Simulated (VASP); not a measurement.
```
CELL_PARAMETERS angstrom
      0.00000     3.20645     3.29158
      3.19370     0.00000     3.29158
      3.19370     3.20645     0.00000
ATOMIC_POSITIONS crystal
  Na 0.00000 0.00000 0.00000
  I  0.48676 0.51324 0.51324
```

The base run (VASP): PBE GGA, plane waves, VASP's PBE PAW potentials (set 64). Settings: 400 eV cut-off, 7×7×7 Γ-centred mesh, Gaussian smearing of 0.050 eV, potentials Na_pv I.

One setting is varied; ΔE counts from the base run. The base run took about 10 core-seconds. Times come from single runs on busy shared machines, so they are rough: good to a factor of about 2.

Pressures at a finite cut-off, here 400 eV, hold a Pulay part, which wasn't tested here.

```csv
setting,cost over the base run,electronic steps,ΔE (meV/atom),pressure (GPa)
base run,reference,11,0.0,0.51
ISYM = 1,within a factor of 2,11,0.0,0.51
SYMPREC = 1E-3,within a factor of 2,11,0.0,0.51
ISYM = 0,about 3 times,11,0.0,0.51
ISYM = -1,…,11,0.0,0.51
```

**Question.** Fill in the missing entries.

**Answer.** 
- ISYM = -1, cost over the base run: about 5 times

Left out are runs that failed, have no time on record or changed the cell.

The compound is NaI in the rock salt structure. The cell was not relaxed at this level, it is distorted from the ideal structure.
